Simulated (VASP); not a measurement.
All values below come from PBEsol GGA, VASP's PBE PAW potentials (set 64) (plane waves; VASP).

Input for VASP

**INCAR**
```
# general
SYSTEM              = GaN
PREC                = Accurate
ENCUT               = 620
LREAL               = .False.
LASPH               = .True.

# electronic loop
EDIFF               = 1E-6
NELM                = 100
ALGO                = Normal
LMAXMIX             = 4

# smearing
ISMEAR              = 0
SIGMA               = 0.05

# functional
GGA                 = PS

# ions
IBRION              = 2
NSW                 = 30
ISIF                = 3
EDIFFG              = -0.01

# output
LWAVE               = .False.
LCHARG              = .False.

# other
LATTICE_CONSTRAINTS = .FALSE. .FALSE. .TRUE.
```

File POSCAR:
```
GaN
1.0
  3.0845382303   0.0000000000   0.0000000000
  0.0000000000   3.0845382303   0.0000000000
  0.0000000000   0.0000000000   4.6034732698
Ga N
2 2
Cart
  0.0000000000   0.0000000000   0.0000000000
  1.5422691152   1.5422691152   2.3017366349
  1.5422691152   0.0000000000   1.1508683175
  0.0000000000   1.5422691152   3.4526049524
```

File KPOINTS:
```
Automatic mesh
0
Gamma
7 7 5
0 0 0
```

POTCAR, in this order: Ga_d N (PBE.64 set). Program: vasp_std.

The resulting files:

### OUTCAR
```
 ion  position               nearest neighbor table
   1  0.000  0.000  0.000-   3 1.92   4 1.92   4 1.92   3 1.92
   2  0.500  0.500  0.500-   3 1.92   4 1.92   3 1.92   4 1.92
   3  0.500  0.000  0.250-   1 1.92   2 1.92   2 1.92   1 1.92
   4  0.000  0.500  0.750-   1 1.92   2 1.92   1 1.92   2 1.92
  LATTYP: Found a simple tetragonal cell.
 ALAT       =     3.0845382303
 C/A-ratio  =     1.4924351479
 Subroutine PRICEL returns following result:
  LATTYP: Found a body centered tetragonal cell.
 ALAT       =     3.0845382303
 C/A-ratio  =     1.4924351479
 Subroutine GETGRP returns: Found  8 space group operations
The static configuration has the point symmetry D_2d.
The dynamic configuration has the point symmetry D_2d.
 Subroutine INISYM returns: Found  8 space group operations
 Subroutine IBZKPT returns following result:
 Found     30 irreducible k-points:

 Following reciprocal coordinates:
            Coordinates               Weight
  0.000000  0.000000  0.000000      1.000000
  0.142857  0.000000  0.000000      4.000000
  0.285714  0.000000  0.000000      4.000000
  0.428571  0.000000  0.000000      4.000000
...
```

File OSZICAR:
```
       N       E                     dE             d eps       ncg     rms          rms(c)
DAV:   1     0.279793843557E+03    0.27979E+03   -0.20760E+04  1446   0.331E+03
DAV:   2     0.651070411325E+01   -0.27328E+03   -0.26534E+03  1414   0.552E+02
DAV:   3    -0.283955219529E+02   -0.34906E+02   -0.34610E+02  1518   0.162E+02
DAV:   4    -0.299214125040E+02   -0.15259E+01   -0.15212E+01  1836   0.350E+01
DAV:   5    -0.299476618279E+02   -0.26249E-01   -0.26243E-01  1496   0.410E+00    0.104E+01
DAV:   6    -0.261373599000E+02    0.38103E+01   -0.13079E+01  2422   0.600E+01    0.307E+00
DAV:   7    -0.262241639508E+02   -0.86804E-01   -0.17626E+00  1392   0.116E+01    0.264E+00
DAV:   8    -0.262046932720E+02    0.19471E-01   -0.34083E-01  2312   0.956E+00    0.104E+00
DAV:   9    -0.261745939613E+02    0.30099E-01   -0.14065E-01  2274   0.678E+00    0.277E-01
DAV:  10    -0.261755998300E+02   -0.10059E-02   -0.81194E-03  1482   0.970E-01    0.115E-01
DAV:  11    -0.261755698195E+02    0.30011E-04   -0.66749E-04  1952   0.550E-01    0.175E-02
DAV:  12    -0.261755727072E+02   -0.28878E-05   -0.16055E-04  1632   0.996E-02    0.123E-02
DAV:  13    -0.261755717523E+02    0.95497E-06   -0.15962E-05  1850   0.796E-02    0.457E-03
DAV:  14    -0.261755718259E+02   -0.73655E-07   -0.21448E-06  1068   0.193E-02
   1 F= -.26175572E+02 E0= -.26175572E+02  d E =-.261756E+02
       N       E                     dE             d eps       ncg     rms          rms(c)
DAV:   1    -0.261938986510E+02   -0.18327E-01   -0.36458E-01  1726   0.118E+01    0.896E-01
DAV:   2    -0.261823461870E+02    0.11552E-01   -0.53722E-02  1788   0.511E+00    0.464E-01
DAV:   3    -0.261776641036E+02    0.46821E-02   -0.76555E-03  2288   0.201E+00    0.100E-01
DAV:   4    -0.261774562585E+02    0.20785E-03   -0.19318E-03  1374   0.446E-01    0.470E-02
DAV:   5    -0.261774112107E+02    0.45048E-04   -0.11696E-04  1922   0.118E-01    0.240E-02
DAV:   6    -0.261774106894E+02    0.52128E-06   -0.13369E-05  1776   0.433E-02    0.840E-03
DAV:   7    -0.261774098103E+02    0.87913E-06   -0.34984E-06  1236   0.192E-02
   2 F= -.26177410E+02 E0= -.26177410E+02  d E =-.183798E-02
       N       E                     dE             d eps       ncg     rms          rms(c)
DAV:   1    -0.261776187633E+02   -0.20807E-03   -0.40164E-03  1726   0.124E+00    0.948E-02
DAV:   2    -0.261774899585E+02    0.12880E-03   -0.58921E-04  1794   0.536E-01    0.490E-02
DAV:   3    -0.261774384827E+02    0.51476E-04   -0.82766E-05  2248   0.211E-01    0.107E-02
DAV:   4    -0.261774362503E+02    0.22323E-05   -0.22204E-05  1368   0.480E-02    0.458E-03
DAV:   5    -0.261774358105E+02    0.43978E-06   -0.10260E-06   864   0.124E-02
   3 F= -.26177436E+02 E0= -.26177436E+02  d E =-.186398E-02
```

OUTCAR:
```
------------------------ aborting loop because EDIFF is reached ----------------------------------------
  FORCE on cell =-STRESS in cart. coord.  units (eV):
  Direction    XX          YY          ZZ          XY          YZ          ZX
  --------------------------------------------------------------------------------------
  Total        2.3569612      2.3569612      0.0090346      0.0000000      0.0000000      0.0000000
  in kB       85.6686791     85.6686791      0.3283816      0.0000000      0.0000000      0.0000000
  external PRESSURE =      57.2219132 kB  Pullay stress =       0.0000000 kB
  volume of cell :       44.08
      direct lattice vectors                 reciprocal lattice vectors
     3.084538230  0.000000000  0.000000000     0.324197635  0.000000000  0.000000000
     0.000000000  3.084538230  0.000000000     0.000000000  0.324197635  0.000000000
     0.000000000  0.000000000  4.632982125     0.000000000  0.000000000  0.215843699
  FREE ENERGIE OF THE ION-ELECTRON SYSTEM (eV)
  ---------------------------------------------------
  free  energy   TOTEN  =       -26.1774358105 eV

  energy  without entropy=      -26.1774358105  energy(sigma->0) =      -26.17743581

 reached required accuracy - stopping structural energy minimisation
```
(Selected blocks of OUTCAR.)

### CONTCAR
```
GaN
   1.00000000000000
     3.0845382303000002    0.0000000000000000    0.0000000000000000
     0.0000000000000000    3.0845382303000002    0.0000000000000000
     0.0000000000000000    0.0000000000000000    4.6329821253103809
  Ga              N
     2     2
Direct
     0.0000000000000000    0.0000000000000000    0.0000000000000000
     0.5000000000000000    0.5000000000000000    0.5000000000000000
     0.5000000000000000    0.0000000000000000    0.2500000000000000
     0.0000000000000000    0.5000000000000000    0.7500000000000000
```

The compound is GaN in the zinc blende structure, a metastable form; wurtzite is the usual one. This cell is a film held at an in-plane strain of -3 % and -3 %. Symmetry was kept, so distortions that lower it aren't found.
